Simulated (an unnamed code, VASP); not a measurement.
# Ti35Ni: VASP beside the unnamed code

Wanted: the spread between two codes on one cell, functional and k mesh. The structure shown is the end of the VASP relaxation below.

Main program and level: unnamed code; plane waves, with VASP 6.6.1 beside it; single point at PBEsol.

In doubt: too few empty bands were carried, so the values of those runs are not to be relied on.

## (1) The structure

The cell holds 36 atoms: 1 Ni and 35 Ti. Cell: a = 8.664 Å, b = 8.664 Å, c = 9.159 Å, α = 90.0°, β = 90.0°, γ = 120.0°. It derives from Ti. Nearest the centre at fractional (0.000, 0.000, 0.000): Ni1 at 0.00 Å, Ti23 at 2.78 Å, Ti24 at 2.78 Å, Ti36 at 2.78 Å, Ti35 at 2.78 Å, Ti19 at 2.78 Å, Ti20 at 2.78 Å, Ti3 at 2.85 Å.

## (2) VASP: relaxation, PBEsol

This run makes the geometry at which the two programs are then compared.

Lines of VASP's logs that name or quote its potential files are left out.

INCAR reads:

```
SYSTEM = Ti35Ni
PREC = Normal
ENCUT = 300
EDIFF = 1E-05
NELM = 120
ISMEAR = 1
SIGMA = 0.2
LREAL = Auto
ALGO = Fast
GGA = PS
NBANDS = 104
ISPIN = 2
MAGMOM = 0.6 0 0 0 0 0 0 0 0 0 0 0 0 0 0 0 0 0 0 0 0 0 0.6 0.6 0 0 0 0 0 0 0 0 0 0 0 0.6
LASPH = .TRUE.
LMAXMIX = 4
LORBIT = 11
LWAVE = .FALSE.
LCHARG = .TRUE.
KPAR = 4
NCORE = 2
IBRION = 2
NSW = 50
ISIF = 2
EDIFFG = -0.03
POTIM = 0.4
MAXMIX = 40
ISYM = 2
```

POSCAR reads:

```
Ti35Ni
1.0
    8.6637890982      0.0000000000      0.0000000000
   -4.3318945491      7.5030614523      0.0000000000
    0.0000000000      0.0000000000      9.1594245264
Ni Ti
1 35
Direct
    0.0000000000      0.0000000000      0.0000000000
    0.0000000000      0.0000000000      0.5000000000
    0.0000000000      0.3333333300      0.0000000000
    0.0000000000      0.3333333300      0.5000000000
    0.0000000000      0.6666666700      0.0000000000
    0.0000000000      0.6666666700      0.5000000000
    0.3333333300      0.0000000000      0.0000000000
    0.3333333300      0.0000000000      0.5000000000
    0.3333333300      0.3333333300      0.0000000000
    0.3333333300      0.3333333300      0.5000000000
    0.3333333300      0.6666666700      0.0000000000
    0.3333333300      0.6666666700      0.5000000000
    0.6666666700      0.0000000000      0.0000000000
    0.6666666700      0.0000000000      0.5000000000
    0.6666666700      0.3333333300      0.0000000000
    0.6666666700      0.3333333300      0.5000000000
    0.6666666700      0.6666666700      0.0000000000
    0.6666666700      0.6666666700      0.5000000000
    0.1111111100      0.2222222200      0.2500000000
    0.1111111100      0.2222222200      0.7500000000
    0.1111111100      0.5555555600      0.2500000000
    0.1111111100      0.5555555600      0.7500000000
    0.1111111100      0.8888888900      0.2500000000
    0.1111111100      0.8888888900      0.7500000000
    0.4444444400      0.2222222200      0.2500000000
    0.4444444400      0.2222222200      0.7500000000
    0.4444444400      0.5555555600      0.2500000000
    0.4444444400      0.5555555600      0.7500000000
    0.4444444400      0.8888888900      0.2500000000
    0.4444444400      0.8888888900      0.7500000000
    0.7777777800      0.2222222200      0.2500000000
    0.7777777800      0.2222222200      0.7500000000
    0.7777777800      0.5555555600      0.2500000000
    0.7777777800      0.5555555600      0.7500000000
    0.7777777800      0.8888888900      0.2500000000
    0.7777777800      0.8888888900      0.7500000000
```

KPOINTS reads:

```
Automatic mesh
0
Gamma
5 5 4
0 0 0
```

Potentials, in the order of the species: Ni and Ti (PBE family, release 64).

Launch:

```sh
> mpirun -np 8 vasp_std
```

Numbers of over 12 decimals in the logs are rounded to 6 here.

What it wrote:

```text
[banner, memory and clock lines left out]
running    8 mpi-ranks, on    1 nodes
[...]
|                                                                             |
|               ----> ADVICE to this user running VASP <----                  |
|                                                                             |
|     You enforced a specific xc type in the INCAR file but a different       |
|     [... a line on the potential file left out ...]
|     I HOPE YOU KNOW WHAT YOU ARE DOING!                                     |
|                                                                             |

 LDA part: xc-table for (Slater+PW92), standard interpolation
 POSCAR, INCAR and KPOINTS ok, starting setup
[...]
entering main loop
       N       E                     dE             d eps       ncg     rms          rms(c)
DAV:   1     0.456102062154E+03    0.45610E+03   -0.33274E+04 21216   0.816E+02
DAV:   2    -0.237779192964E+03   -0.69388E+03   -0.66552E+03 21216   0.225E+02
DAV:   3    -0.330396390528E+03   -0.92617E+02   -0.85965E+02 32296   0.737E+01
DAV:   4    -0.336897058612E+03   -0.65007E+01   -0.62707E+01 31728   0.214E+01
[...]
RMM:  32    -0.295958258665E+03   -0.11661E-04   -0.38603E-05 17939   0.154E-02    0.295E-02
RMM:  33    -0.295958257957E+03    0.70808E-06   -0.11064E-04 20906   0.274E-02    0.256E-02
RMM:  34    -0.295958253237E+03    0.47202E-05   -0.45920E-06 12465   0.102E-02
   1 F= -.29595825E+03 E0= -.29598483E+03  d E =-.295958E+03  mag=     0.0017
[... from here on, the cycles between the ionic steps are left out ...]
   2 F= -.29603055E+03 E0= -.29605721E+03  d E =-.722951E-01  mag=    -0.0009
   3 F= -.29611248E+03 E0= -.29613663E+03  d E =-.154224E+00  mag=    -0.0012
   4 F= -.29611285E+03 E0= -.29613726E+03  d E =-.154597E+00  mag=     0.0006
   5 F= -.29612045E+03 E0= -.29614466E+03  d E =-.759635E-02  mag=     0.0023
   6 F= -.29612379E+03 E0= -.29614772E+03  d E =-.109406E-01  mag=     0.0007
   7 F= -.29612484E+03 E0= -.29614872E+03  d E =-.105105E-02  mag=    -0.0004
 trial-energy change:   -0.001051  1 .order   -0.001042   -0.001502   -0.000582
 step:   3.1104(harm=  3.1104)  dis= 0.00496  next Energy=  -296.125017 (dE=-0.123E-02)
 reached required accuracy - stopping structural energy minimisation
```

From OUTCAR (step 2):

```text
  Total       -5.5730908     -5.5722895     -7.5659706      0.0004508      0.0000664      0.0000236
  in kB      -14.9965769    -14.9944207    -20.3591981      0.0012132      0.0001787      0.0000636
  external PRESSURE =     -16.7833986 kB  Pullay stress =       0.0000000 kB

 POSITION                                       TOTAL-FORCE (eV/Angst)
 -----------------------------------------------------------------------------------
      8.66378      0.00000      0.00000         0.000001      0.000006      0.000027
     -0.00000      0.00001      4.57971         0.000137      0.000093     -0.000032
      7.19494      2.44295      9.15942        -0.012051     -0.000496      0.000027
     -1.42501      2.50179      4.57971         0.002863      0.011273     -0.000022
      5.71313      5.00953      0.00001        -0.006415     -0.010253     -0.000051
     -2.87778      5.01807      4.57971         0.011321     -0.003090      0.000037
      2.85009      0.05057      9.15942         0.005578      0.010827     -0.000003
     -1.45276      7.48625      4.57971         0.008306     -0.007840      0.000032
      1.46883      2.44296      9.15942         0.012183     -0.000350      0.000131
      1.42500      2.50181      4.57972        -0.002639      0.011227     -0.000089
      0.00001      5.00204      9.15942         0.000145     -0.000179     -0.000128
      0.00001      5.00204      4.57971         0.000067     -0.000089      0.000121
      5.81370      0.05059      0.00001        -0.005537      0.010634     -0.000317
      1.45277      7.48626      4.57971        -0.008429     -0.007988      0.000284
[...]
-----------------------------------------------------------------------------------
    total drift:                               -0.000025     -0.000024     -0.000001

  FREE ENERGIE OF THE ION-ELECTRON SYSTEM (eV)
  ---------------------------------------------------
  free  energy   TOTEN  =      -296.1248420267 eV

  energy  without entropy=     -296.1964656797  energy(sigma->0) =     -296.14871658

 reached required accuracy - stopping structural energy minimisation

 magnetization (x)
# of ion       s       p       d       tot
------------------------------------------
    1        0.000  -0.000   0.000   0.000
    2        0.000   0.000   0.000   0.000
    3       -0.000  -0.000  -0.000  -0.000
    4        0.000  -0.000   0.000   0.000
    5       -0.000  -0.000  -0.000  -0.000
    6       -0.000  -0.000  -0.000  -0.000
    7       -0.000  -0.000  -0.000  -0.000
    8       -0.000  -0.000  -0.000  -0.000
    9       -0.000  -0.000  -0.000  -0.000
   10       -0.000  -0.000  -0.000  -0.000
   11       -0.000  -0.000  -0.000  -0.000
   12       -0.000  -0.000  -0.000  -0.000
   13       -0.000  -0.000  -0.000  -0.000
[...]
--------------------------------------------------
tot         -0.000  -0.000  -0.000  -0.000

[... 1 further part left out ...]
```

The moments of the start collapse, so the state is non-magnetic; other starts or orders were not tried. The data set Ti keeps the semicore shell frozen, which is cheaper and a little less accurate.

(Continued in part 2 of 2.)

[Lines on the potential files, build, host, timing and source positions are cut from VASP's logs without a mark.]

[Logs are printed without paths, hosts, clocks, repeated set-up lines and the standing remarks that a program may print on its own settings, such as how far it seeks lower states.]

[Hosts, paths, dates, database ids (printed as entryN), source tags and the programs' standing remarks are cut or masked in the printed files.]
